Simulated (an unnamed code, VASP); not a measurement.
# SnO: VASP beside the unnamed code

Aim: how closely do two programs agree when they are given the same cell, functional and k mesh? The cell is generated by rule, not measured, and may not be a known phase. The cell is taken from a series of runs on this material, whose earlier steps may have relaxed, scaled, displaced or heated it; both programs get it as it stands.

Method: plane waves, with VASP 6.6.1 beside it; PBEsol, in the unnamed code.

The structure was built from a prototype and need not be the compound's stable phase.

**1. Starting point**

The structure is orthorhombic, space group Pmma (No. 51). The conventional cell has a = 4.357 Å, b = 3.081 Å, c = 4.357 Å, α = 90.00°, β = 90.00°, γ = 90.00°. Nearest to Sn lie 6 O at 2.48 to 2.68 Å. Nearest to O lie 6 Sn at 2.48 to 2.68 Å. Farther neighbours and most contacts between anions are not listed.

Coordinates:

```cif
data_structure
_symmetry_space_group_name_H-M 'Pmma'
_symmetry_Int_Tables_number 51
_cell_length_a 4.3566
_cell_length_b 3.0806
_cell_length_c 4.3566
_cell_angle_alpha 90.000
_cell_angle_beta 90.000
_cell_angle_gamma 90.000
_cell_volume 58.47
loop_
_atom_site_label
_atom_site_type_symbol
_atom_site_symmetry_multiplicity
_atom_site_Wyckoff_symbol
_atom_site_fract_x
_atom_site_fract_y
_atom_site_fract_z
_atom_site_occupancy
Sn1 Sn 2 e 0.75000 0.00000 0.74630 1
O1 O 2 f 0.25000 0.50000 0.69950 1
```

**2. The unnamed code: single point, PBEsol, pair 1**

The unnamed code runs on its default PAW (the set named soft_2) files.

With cell and atoms fixed, the geometry can't cause a difference; cores, projectors, grids and the points listed under the comparison can.

input.yaml reads:

```yaml
crystal:
  lattice:
    - [-3.0805550157, 0.0, 0.0]
    - [0.0, -3.0805550157, -3.0805550157]
    - [0.0, -3.0805550157, 3.0805550157]
  atoms:
    - { symbol: Sn, position: [0.0, -0.0037034545, 0.0] }
    - { symbol: Sn, position: [0.0, 0.5037034545, 0.5] }
    - { symbol: O, position: [0.5, -0.0504985274, 0.5] }
    - { symbol: O, position: [0.5, 0.5504985274, 0.0] }
kpoints:
  mp_grid: { grid: [12, 8, 8] }
hamiltonian:
  xc: pbesol
scf:
  occupations: { method: methfessel_paxton, width: 0.15 }
output:
  forces: true
  stress: true
  eigenvalues: true
```

Run with:

```console
$ dft run input.yaml --threads 4 --pin off --max-ram 7168MiB --backend cpu --events-out ev --progress --plain --runs-dir out
```

Numbers of over 12 decimals in the logs are rounded to 6 here.

The program printed:

```text
Engine: dft, aarch64-unknown-linux-gnu
Pseudopotentials: kind: paw
Pseudopotential: Sn, paw, valence charge 14, recommended cutoff 420 eV (normal), Sn.paw
Pseudopotential: O, paw, valence charge 6, recommended cutoff 420 eV (normal), O.paw
Functional definition: PBEsol
  exchange = pbesol_x
  correlation = pbesol_c
Crystal: 4 atoms, lattice volume = 58.468 Å³
Basis set: ecut = 420 eV, 1139 PW (Γ), exchange–correlation on 48×60×60 points (8 copies of the dense FFT grid, shifted against one another)
Bands: 24, of which v1, the nominal top of the filled ones, is band 20 counted from 1 (19 counted from 0)
Symmetry: 8 space group operations
Space group: Pmma (ITA 51), of the structure as read, at distance tolerance 3.9e-5 Å
k-points: 175 of 768
Non-local potential: Sn, projectors of the file, l = 0: 2, l = 1: 2, l = 2: 2, l = 3: 2
Non-local potential: O, projectors of the file, l = 0: 2, l = 1: 2, l = 2: 1
PAW form: soft (Blöchl's): semilocal exchange-correlation on the pseudo side does not see the compensation charge
PAW frozen core: Sn, regenerated for the run's functional, and the local potential with it (the file was generated under x = pbe(κ = 0.804, μ = 0.219515), c = pbe(β = 0.066725))
PAW frozen core: O, regenerated for the run's functional, and the local potential with it (the file was generated under x = pbe(κ = 0.804, μ = 0.219515), c = pbe(β = 0.066725))
PAW one-centre angular grid: Sn, 590 points (default); XC on 64 Gauss nodes
PAW one-centre angular grid: O, 110 points (default); XC on 64 Gauss nodes
Initial density: superposition of atomic densities (neutral atoms: chi_scale 0, normalization atom), corrected by the library's trained network
Initial wavefunctions: pseudopotential atomic-orbital guess
Functional: x = pbesol(κ = 0.804, μ = 0.123457), c = pbesol(β = 0.046)
SCF iter   1: F=—  HF=-13018.621137 eV  |F-HF|=—  |Δ(HF+E_count)|=         —  Δρ=1.32e-2  dr2=8.74e-2  ethr=1.77e-3  ⟨swp⟩=5.7  Hψ=18815  notcnv=0
preconditioner: auto → Kerker (q_TF=auto, 2.561 Å⁻¹)  [metal: Δε(μ)=0.060 eV  Ē_g=17.152 eV  σ=0.150 eV  W_gap=0.33  n_scr=18 (ndim 8)  ℏωp=30.7 eV  f_vac=0.000  D(μ)=0.19/eV (n_scr^D=0)]
SCF iter   2: F=—  HF=-13018.603275 eV  |F-HF|=—  |Δ(HF+E_count)|=   1.79e-2  S|Δr|=    0.00e0  Δρ=5.34e-3  dr2=1.61e-2  ethr=2.19e-4  ⟨swp⟩=1.0  Hψ=5603  notcnv=0
preconditioner: auto → Resta (q_TF=auto, 2.561 Å⁻¹)  ε∞=4.2  [insulator: Δε(μ)=0.129 eV  Ē_g=17.179 eV  σ=0.150 eV  W_gap=0.62  n_scr=18 (ndim 8)  ℏωp=30.7 eV  f_vac=0.000  D(μ)=0.16/eV (n_scr^D=0)  ε∞_Penn≈4.2]
SCF iter   3: F=—  HF=-13018.599971 eV  |F-HF|=—  |Δ(HF+E_count)|=   3.30e-3  S|Δr|=    0.00e0  Δρ=6.78e-4  dr2=1.90e-4  ethr=4.03e-5  ⟨swp⟩=2.4  Hψ=6069  notcnv=0
SCF iter   4: F=—  HF=-13018.599978 eV  |F-HF|=—  |Δ(HF+E_count)|=   6.74e-6  S|Δr|=    0.00e0  Δρ=1.34e-4  dr2=6.43e-6  ethr=4.74e-7  ⟨swp⟩=2.9  Hψ=8047  notcnv=0
SCF iter   5: F=—  HF=-13018.599976 eV  |F-HF|=—  |Δ(HF+E_count)|=   1.25e-6  S|Δr|=    0.00e0  Δρ=2.96e-5  dr2=2.95e-7  ethr=1.61e-8  ⟨swp⟩=2.0  Hψ=7607  notcnv=0
SCF iter   6: F=-13018.599977 eV  HF=-13018.599977 eV  |F-HF|=1.80e-8  |Δ(HF+E_count)|=   9.43e-8  S|Δr|=    0.00e0  Δρ=7.76e-6  dr2=2.71e-8  ethr=2.50e-10  ⟨swp⟩=6.1  Hψ=19716  notcnv=0
SCF 1 converged in 6 iterations: F = -13018.599977 eV  dr2 = 2.71e-8
  greatest PAW one-centre occupation: 0.993 electrons in one spin orbital (limit 2), on the Sn atom at site 1 (counted from 0), in its partial waves of l = 2
SCF converged after 6 iterations
Stability not checked: this state was not tested for a lower state beside it, because cold or Methfessel-Paxton smearing, or corrected tetrahedra, fill the levels in a way that the test cannot read (fill_not_monotonic; see scf.lower_state_search)
Free energy (F): -13018.599977 eV
Harris-Foulkes:  -13018.599977 eV  (|F-HF|=1.80e-8)
Internal energy: -13018.600913 eV  (E = F + TS)
E sigma→0 (E₀):  -13018.600211 eV
Entropy (-TS):   0.000937 eV (0.234 meV/atom)
Fermi energy:    11.834789 eV
--- Per-component energies (eV) ---
  E_band       = -81.664177
  E_kinetic    = 718.129345
  E_local      = -1815.863121  (includes V_loc(G=0)·N_el)
  E_nonlocal   = 34.586787
  E_hartree    = 1065.859506
  E_xc         = -907.057684
  E_vxc        = -383.718809  (∫ρ·V_xc dr)
  E_paw        = -8425.710545  (= ΣΔE_a)
  E_vpaw       = -766.515615  (= ΣTr[D̂ρ^β])
  E_aug_tail   = 0.004619  (compensation charges beyond the density's cutoff)
  E_ewald      = -3689.190075
  E_core_change = 0.640255  (= ΣΔE_core)
  E_smearing   = 0.000937  (= −TS)
  E_closure    = 0.000000  (closes the sum)
  Σ components = -13018.599977   (vs F -13018.599977, Δ=0.00e0)
--- Forces (eV/Å), atoms counted from 1 ---
  atom   1  Sn     0.00000000     0.29546739     0.29546739
  atom   2  Sn     0.00000000    -0.29546739    -0.29546739
  atom   3  O      0.00000000     0.35449376     0.35449376
  atom   4  O      0.00000000    -0.35449376    -0.35449376
  max |Σ_I F_I| component: 5.55e-17 eV/Å
--- Stress (GPa, compression-positive) ---
       -2.252692      -0.000000      -0.000000
       -0.000000       1.997312       0.310357
       -0.000000       0.310357       1.997312
  P = ⅓ Tr σ = 0.5806 GPa (5.806 kbar)
--- Band table (eV; the first three rows and the last of 175) ---
  k-point 0: bands = [... 16 lower, 9.0844, 9.4612, 9.7384, 10.1082, 15.2135, 15.2325, 19.9524, 20.1981]
  k-point 1: bands = [... 16 lower, 9.1396, 9.6498, 9.6729, 10.0907, 15.0150, 15.2796, 19.0477, 19.1025]
  k-point 2: bands = [... 16 lower, 9.2920, 9.8216, 10.0297, 10.2022, 14.5685, 15.3913, 17.8924, 17.9648]
  k-point 174: bands = [... 16 lower, 7.4768, 7.4768, 10.2214, 10.2214, 15.3278, 15.3278, 15.5237, 15.5237]
```

Run time: 2.7 s. Hardware: 4 threads of Arm Neoverse V2, shared host.

The column dr2 measures how far the density is from self-consistency, as an energy; F and HF (Harris–Foulkes) agree once it is small.

The run ends at a pressure of 0.58 GPa, with forces up to 0.50 eV/Å.

**3. VASP: single point, PBEsol, pair 1**

The same cell, functional, mesh and smearing now go to VASP, with its own data sets.

Lines of VASP's logs that name or quote its potential files are left out.

INCAR reads:

```
SYSTEM = SnO
PREC = Accurate
ENCUT = 600
EDIFF = 1E-06
NELM = 120
ISMEAR = 1
SIGMA = 0.15
LREAL = .FALSE.
ALGO = Normal
GGA = PS
NBANDS = 26
LORBIT = 11
LWAVE = .FALSE.
LCHARG = .FALSE.
ISIF = 2
LASPH = .TRUE.
GGA_COMPAT = .FALSE.
KPAR = 2
```

POSCAR reads:

```
SnO
1.0
   -3.0805550157      0.0000000000      0.0000000000
    0.0000000000     -3.0805550157     -3.0805550157
    0.0000000000     -3.0805550157      3.0805550157
Sn O
2 2
Direct
    0.0000000000      0.9962965455      0.0000000000
    0.0000000000      0.5037034545      0.5000000000
    0.5000000000      0.9495014726      0.5000000000
    0.5000000000      0.5504985274      0.0000000000
```

KPOINTS reads:

```
Automatic mesh
0
Gamma
12 8 8
0 0 0
```

The projector-augmented-wave data sets are Sn_d and O (PBE family, release 64).

Run with:

```console
$ mpirun -np 2 vasp_std
```

The program printed:

```text
[banner, memory and clock lines left out]
running    2 mpi-ranks, on    1 nodes
 distrk:  each k-point on    1 cores,    2 groups
 distr:  one band on    1 cores,    1 groups

 POSCAR found type information on POSCAR SnO
 POSCAR found :  2 types and       4 ions
|                                                                             |
|               ----> ADVICE to this user running VASP <----                  |
|                                                                             |
|     You enforced a specific xc type in the INCAR file but a different       |
|     [... a line on the potential file left out ...]
|     I HOPE YOU KNOW WHAT YOU ARE DOING!                                     |
|                                                                             |

 LDA part: xc-table for (Slater+PW92), standard interpolation
 POSCAR, INCAR and KPOINTS ok, starting setup
 FFT: planning ... GRIDC
 FFT: planning ... GRID_SOFT
 FFT: planning ... GRID
 WAVECAR not read
 entering main loop
       N       E                     dE             d eps       ncg     rms          rms(c)
DAV:   1     0.427888082568E+03    0.42789E+03   -0.22056E+04  9482   0.269E+03
DAV:   2     0.381626297200E+02   -0.38973E+03   -0.37954E+03  9446   0.593E+02
DAV:   3    -0.217457462592E+02   -0.59908E+02   -0.58427E+02 10660   0.193E+02
DAV:   4    -0.245520146899E+02   -0.28063E+01   -0.27848E+01 10164   0.436E+01
DAV:   5    -0.246259422303E+02   -0.73928E-01   -0.73878E-01 11270   0.739E+00    0.102E+01
DAV:   6    -0.218137748416E+02    0.28122E+01   -0.19694E+01 14608   0.526E+01    0.617E+00
DAV:   7    -0.214837740522E+02    0.33000E+00   -0.28645E+00 10338   0.102E+01    0.206E+00
DAV:   8    -0.214405204583E+02    0.43254E-01   -0.33685E-01  9514   0.360E+00    0.506E-01
DAV:   9    -0.214322815045E+02    0.82390E-02   -0.28611E-02 15766   0.128E+00    0.148E-01
DAV:  10    -0.214325749636E+02   -0.29346E-03   -0.46152E-03 11140   0.712E-01    0.822E-02
DAV:  11    -0.214324746442E+02    0.10032E-03   -0.91900E-04 12962   0.224E-01    0.295E-02
DAV:  12    -0.214324682268E+02    0.64174E-05   -0.10062E-04  9706   0.675E-02    0.125E-02
DAV:  13    -0.214324679572E+02    0.26961E-06   -0.10033E-05  9624   0.228E-02    0.469E-03
DAV:  14    -0.214324676510E+02    0.30624E-06   -0.40115E-07  4756   0.590E-03
   1 F= -.21432468E+02 E0= -.21432777E+02  d E =0.928939E-03
```

Hardware: 2 MPI ranks of Intel Xeon Platinum 8259CL at 2.50GHz (Skylake/Cascade Lake), shared host.

From OUTCAR (step 3):

```text
ion  position               nearest neighbor table
   1  0.000  0.996  0.000-   4 2.48   4 2.48   3 2.68   3 2.68   3 2.68   3 2.68   2 3.06   2 3.06
                             2 3.10   2 3.10
   2  0.000  0.504  0.500-   3 2.48   3 2.48   4 2.68   4 2.68   4 2.68   4 2.68   1 3.06   1 3.06
                             1 3.10   1 3.10
   3  0.500  0.950  0.500-   2 2.48   2 2.48   1 2.68   1 2.68   1 2.68   1 2.68
   4  0.500  0.550  0.000-   1 2.48   1 2.48   2 2.68   2 2.68   2 2.68   2 2.68

  LATTYP: Found a simple tetragonal cell.
 ALAT       =     4.3565626828
 C/A-ratio  =     0.7071067812

 Subroutine GETGRP returns: Found  8 space group operations
 (whereof  4 operations were pure point group operations)

The static configuration has the point symmetry C_2v.
 The point group associated with its full space group is D_2h.

 Found    175 irreducible k-points:

   k-points           NKPTS =    175   k-points in BZ     NKDIM =    175   number of bands    NBANDS=     26

   dimension x,y,z NGX =    28 NGY =   36 NGZ =   36
   dimension x,y,z NGXF=    56 NGYF=   72 NGZF=   72

   ENCUT  =  600.0 eV  44.10 Ry    6.64 a.u.   6.15  8.70  8.70*2*pi/ulx,y,z

   NELECT =      40.0000    total number of electrons

 k-points in reciprocal lattice and weights: Automatic mesh
   0.00000000  0.00000000  0.00000000       0.001
   0.08333333  0.00000000  0.00000000       0.003
   0.16666667  0.00000000  0.00000000       0.003
   0.25000000  0.00000000  0.00000000       0.003
   0.33333333  0.00000000  0.00000000       0.003
   0.41666667  0.00000000  0.00000000       0.003
   0.50000000  0.00000000  0.00000000       0.001
   0.00000000  0.12500000  0.00000000       0.003
   0.00000000  0.00000000  0.12500000       0.003
[...]
0.41666667  0.50000000  0.50000000       0.003
   0.50000000  0.50000000  0.50000000       0.001

 average (electrostatic) potential at core
       1 -98.1880       2 -98.1880       3 -66.3260       4 -66.3260

 E-fermi :   8.4511

 k-point     1 :       0.0000    0.0000    0.0000
  band No.  band energies     occupation
    ...
     16       3.3415      2.00000
     17       5.6976      2.00000
     18       6.0749      2.00000
     19       6.3565      2.00000
     20       6.7217      2.00000
     21      11.8293      0.00000
     22      11.8419      0.00000
     23      16.5675      0.00000
     24      16.8218      0.00000
     25      16.9527      0.00000
    ...

 k-point     2 :       0.0833    0.0000    0.0000
  band No.  band energies     occupation
    ...
     16       3.4405      2.00000
     17       5.7274      2.00000
     18       6.1214      2.00000
     19       6.4098      2.00000
     20       6.5796      2.00000
     21      11.6541      0.00000
     22      11.7302      0.00000
     23      15.2257      0.00000
     24      16.5411      0.00000
     25      16.8305      0.00000
    ...

 k-point     3 :       0.1667    0.0000    0.0000
  band No.  band energies     occupation
    ...
     16       3.7372      2.00000
     17       5.8337      2.00000
     18       6.2136      2.00000
     19       6.2517      2.00000
     20       6.5627      2.00000
     21      11.1466     -0.00000
     22      11.3741     -0.00000
     23      13.5909      0.00000
     24      15.5617      0.00000
     25      16.4568      0.00000
    ...

  Total       -0.8133237      0.7277422      0.7277422      0.0000000      0.1105044      0.0000000
  in kB      -22.2872813     19.9421165     19.9421165      0.0000000      3.0281206      0.0000000
  external PRESSURE =       5.8656506 kB  Pullay stress =       0.0000000 kB

  energy-cutoff  :      600.00
  volume of cell :       58.47
      direct lattice vectors                 reciprocal lattice vectors
    -3.080555016  0.000000000  0.000000000    -0.324616829  0.000000000  0.000000000
     0.000000000 -3.080555016 -3.080555016     0.000000000 -0.162308414 -0.162308414
     0.000000000 -3.080555016  3.080555016     0.000000000 -0.162308414  0.162308414

 POSITION                                       TOTAL-FORCE (eV/Angst)
 -----------------------------------------------------------------------------------
      0.00000     -3.06915     -3.06915         0.000000      0.277370      0.277370
      0.00000     -3.09196     -0.01141         0.000000     -0.277370     -0.277370
     -1.54028     -4.46527     -1.38471         0.000000      0.341866      0.341866
     -1.54028     -1.69584     -1.69584         0.000000     -0.341866     -0.341866
 -----------------------------------------------------------------------------------
    total drift:                                0.000000     -0.000000     -0.000000

  FREE ENERGIE OF THE ION-ELECTRON SYSTEM (eV)
  ---------------------------------------------------
  free  energy   TOTEN  =       -21.4324676510 eV

  energy  without entropy=      -21.4333965896  energy(sigma->0) =      -21.43277730

 total charge
# of ion       s       p       d       tot
------------------------------------------
    1        1.384   0.650  10.034  12.069
    2        1.384   0.650  10.034  12.069
    3        1.587   3.268   0.000   4.854
    4        1.587   3.268   0.000   4.854
--------------------------------------------------
tot          5.942   7.836  20.068  33.846

[... 3 further parts left out ...]
```

The PAW data sets were made with PBE, which is usual practice but a small mismatch for other functionals.

**4. Side by side**

Known differences besides the potentials themselves: the cutoff is 420 eV in the unnamed code and 600 eV in VASP; the unnamed code makes its cores anew for this functional, VASP keeps those of its PBE data sets. Total energies have different zeros and are not compared.

Compared:

| quantity | unnamed code | VASP | difference |
| --- | --- | --- | --- |
| pressure (GPa) | 0.58 | 0.59 | -0.01 |

Forces (eV/Å; atoms numbered as in POSCAR):

```csv
atom,"unnamed code x, y, z","VASP x, y, z"
Sn1,"0.000, 0.295, 0.295","0.000, 0.277, 0.277"
Sn2,"0.000, -0.295, -0.295","0.000, -0.277, -0.277"
O3,"0.000, 0.354, 0.354","0.000, 0.342, 0.342"
O4,"0.000, -0.354, -0.354","0.000, -0.342, -0.342"
```

The forces differ by 13 meV/Å r.m.s., which is 5.0 % of the r.m.s. force of 0.254 eV/Å (both taken over all components).

**5. VASP: single point, PBEsol, pair 2**

A single point takes one fixed geometry, so differences don't come from the geometry; what else differs is listed under the comparison.

INCAR is that of step 3.

POSCAR reads:

```
SnO
1.0
   -3.0805550157      0.0000000000      0.0000000000
    0.0000000000     -3.0805550157     -3.0805550157
    0.0000000000     -3.0805550157      3.0805550157
Sn O
2 2
Direct
    0.0000000000      0.9946131571      0.0000000000
    0.0000000000      0.5053868429      0.5000000000
    0.5000000000      0.9265475965      0.5000000000
    0.5000000000      0.5734524035      0.0000000000
```

KPOINTS is that of step 3.

Run with:

```console
$ mpirun -np 2 vasp_std
```

The program printed:

```text
[banner, memory and clock lines left out]
running    2 mpi-ranks, on    1 nodes
[...]
[... a notice as in an earlier step ...]

 LDA part: xc-table for (Slater+PW92), standard interpolation
 POSCAR, INCAR and KPOINTS ok, starting setup
[...]
entering main loop
       N       E                     dE             d eps       ncg     rms          rms(c)
DAV:   1     0.430526252850E+03    0.43053E+03   -0.22051E+04  9470   0.269E+03
DAV:   2     0.384616668502E+02   -0.39206E+03   -0.38171E+03  9486   0.594E+02
DAV:   3    -0.217944435262E+02   -0.60256E+02   -0.58711E+02 10578   0.194E+02
DAV:   4    -0.246579517207E+02   -0.28635E+01   -0.28456E+01 10340   0.439E+01
[...]
DAV:  12    -0.215237097356E+02    0.81942E-05   -0.13648E-04  9848   0.805E-02    0.128E-02
DAV:  13    -0.215237097540E+02   -0.18350E-07   -0.11497E-05  9718   0.244E-02    0.487E-03
DAV:  14    -0.215237094704E+02    0.28363E-06   -0.56890E-07  4824   0.666E-03
   1 F= -.21523709E+02 E0= -.21523759E+02  d E =0.147239E-03
```

Hardware: 2 MPI ranks of Intel Xeon Platinum 8259CL at 2.50GHz (Skylake/Cascade Lake), shared host.

OUTCAR, selected parts (step 5):

```text
  Total       -1.5186503      1.6439333      1.6439333      0.0000000      0.1109332      0.0000000
  in kB      -41.6151502     45.0482455     45.0482455      0.0000000      3.0398706      0.0000000
  external PRESSURE =      16.1604470 kB  Pullay stress =       0.0000000 kB

 POSITION                                       TOTAL-FORCE (eV/Angst)
 -----------------------------------------------------------------------------------
      0.00000     -3.06396     -3.06396         0.000000      0.268460      0.268460
      0.00000     -3.09715     -0.01659         0.000000     -0.268460     -0.268460
     -1.54028     -4.39456     -1.31400         0.000000      0.235208      0.235208
     -1.54028     -1.76655     -1.76655         0.000000     -0.235208     -0.235208
 -----------------------------------------------------------------------------------
    total drift:                                0.000000      0.000000      0.000000

  FREE ENERGIE OF THE ION-ELECTRON SYSTEM (eV)
  ---------------------------------------------------
  free  energy   TOTEN  =       -21.5237094704 eV

  energy  without entropy=      -21.5238567093  energy(sigma->0) =      -21.52375855

[... 2 parts as in an earlier step ...]

[... 1 further part left out ...]
[key lines of the parts left out:]
E-fermi :   8.4691
```

The run ends at a pressure of 1.62 GPa, with forces up to 0.38 eV/Å.

(Continued in part 2 of 2.)

[Lines on the potential files, build, host, timing and source positions are cut from VASP's logs without a mark.]

[Logs are printed without paths, hosts, clocks, repeated set-up lines and the standing remarks that a program may print on its own settings, such as how far it seeks lower states.]

[Hosts, paths, dates, database ids (printed as entryN), source tags and the programs' standing remarks are cut or masked in the printed files.]

[VASP runs that did not converge can be left out without a line of their own.]
